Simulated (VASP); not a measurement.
SrF2 (fluorite): the cohesive energy from VASP (plane waves, PAW) at several levels of theory. Atoms are spin-polarised in a large box without symmetry, with the spin fixed by Hund's rule, and may not be in the lowest state of each functional; no zero-point energy is added.

| level | cohesive energy (eV/atom) | error against measurement |
|---|---|---|
| LDA | 5.95 | +11.5 % |
| PBE | 5.22 | -2.2 % |
| PBEsol | 5.45 | +2.0 % |
| SCAN | 5.39 | +0.9 % |

Measured: 5.34 eV/atom at 0 K (as given by CRC Handbook of Chemistry and Physics, Standard Thermodynamic Properties of Chemical Substances; atomisation enthalpy at 298 K (5.318) less the gas atoms' H298-H0 (0.066; 5/2 kT for Sr), plus the solid's thermal (0.045) and zero-point (0.038) energy from a Debye model with theta = 394 K fitted to S(298) = 82.1 J/(mol K); atoms in their measured spin-orbit ground levels; the uncertainty is an estimate of this correction alone).

The cell of the LDA run:

Space group Fm-3m (No. 225); a = 5.6824 Å, b = 5.6824 Å, c = 5.6824 Å, α = 90.00°, β = 90.00°, γ = 90.00°

```
atom  site  symmetry       x       y       z
----  ----  --------  ------  ------  ------
Sr      4a      m-3m  0.0000  0.0000  0.0000
F       8c      -43m  0.2500  0.2500  0.2500
```
(The calculation used a cell of 3 atoms; values per cell refer to that cell.)

Only levels that ran to the end are used. Left out are those held back, those with too coarse a band path, GW runs whose mesh misses a band edge, hybrids' fits of cells that aren't cubic and levels without matching references; a question may draw on a part of the rest.
